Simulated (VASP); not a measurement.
A convergence study with VASP on KTaO3 (cubic perovskite): a few settings are varied, all else stays as given below, so the limit is that of these other settings.

```
KTaO3
1.0
    3.99000     0.00000     0.00000
    0.00000     3.99000     0.00000
    0.00000     0.00000     3.99000
K Ta O
1 1 3
Direct
  0.00000   0.00000   0.00000
  0.50000   0.50000   0.50000
  0.50000   0.00000   0.50000
  0.00000   0.50000   0.50000
  0.50000   0.50000   0.00000
```

Level of theory: PBE GGA, VASP's PBE PAW potentials (set 64) (plane waves; VASP 6.6.1). The last row used: 700 eV cut-off, 12×12×12 Γ-centred mesh, second-order Methfessel-Paxton smearing of 0.40 eV, potentials K_sv Ta_pv O.

Unless said otherwise, spin-orbit coupling is left out, though it shifts the bands of the heavy elements here. Gaps are read on the run's mesh, which can miss a band edge.

```tsv
setting	E (eV/atom)	pressure (GPa)	gap on the mesh (eV)	irreducible k-points
ISMEAR = -1, SIGMA = 0.01, 3×3×3 mesh	-8.1820	5.85	2.390	4
ISMEAR = -1, SIGMA = 0.1, 3×3×3 mesh	-8.1820	5.85	2.390	4
ISMEAR = 0, SIGMA = 0.01, 3×3×3 mesh	-8.1820	5.85	2.390	4
ISMEAR = 0, SIGMA = 0.2, 3×3×3 mesh	-8.1820	5.85	2.390	4
ISMEAR = 1, SIGMA = 0.05, 3×3×3 mesh	-8.1819	5.85	2.390	4
ISMEAR = 1, SIGMA = 0.2, 3×3×3 mesh	-8.1814	5.83	2.391	4
ISMEAR = 2, SIGMA = 0.05, 3×3×3 mesh	-8.1820	5.85	2.390	4
ISMEAR = 2, SIGMA = 0.2, 3×3×3 mesh	-8.1816	5.83	2.390	4
ISMEAR = -1, SIGMA = 0.01, 6×6×6 mesh	-8.2102	5.60	2.175	20
ISMEAR = -1, SIGMA = 0.2, 6×6×6 mesh	-8.2100	5.60	2.176	20
ISMEAR = 0, SIGMA = 0.01, 6×6×6 mesh	-8.2102	5.60	2.175	20
ISMEAR = 0, SIGMA = 0.4, 6×6×6 mesh	-8.2102	5.60	2.175	20
ISMEAR = 1, SIGMA = 0.05, 6×6×6 mesh	-8.2102	5.60	2.175	20
ISMEAR = 1, SIGMA = 0.4, 6×6×6 mesh	-8.2096	5.55	2.176	20
ISMEAR = 2, SIGMA = 0.05, 6×6×6 mesh	-8.2102	5.60	2.175	20
ISMEAR = 2, SIGMA = 0.4, 6×6×6 mesh	-8.2098	5.56	2.175	20
ISMEAR = -1, SIGMA = 0.05, 12×12×12 mesh	-8.2104	5.60	2.176	84
ISMEAR = -1, SIGMA = 0.2, 12×12×12 mesh	-8.2102	5.60	2.177	84
ISMEAR = 0, SIGMA = 0.1, 12×12×12 mesh	-8.2104	5.60	2.176	84
ISMEAR = 0, SIGMA = 0.4, 12×12×12 mesh	-8.2104	5.60	2.176	84
ISMEAR = 1, SIGMA = 0.1, 12×12×12 mesh	-8.2104	5.59	2.176	84
ISMEAR = 1, SIGMA = 0.4, 12×12×12 mesh	-8.2098	5.56	2.177	84
ISMEAR = 2, SIGMA = 0.1, 12×12×12 mesh	-8.2104	5.59	2.176	84
ISMEAR = 2, SIGMA = 0.4, 12×12×12 mesh	-8.2098	[?]	2.176	84
```

Task: Some entries are withheld; supply them.

Result: 
- ISMEAR = 2, SIGMA = 0.4, 12×12×12 mesh, pressure (GPa): 5.58

Left out are rungs that failed or repeat a setting and relaxations that didn't move; long series are thinned to 24 rows.

The compound is KTaO3 in the cubic perovskite structure. The cell was not relaxed at this level.
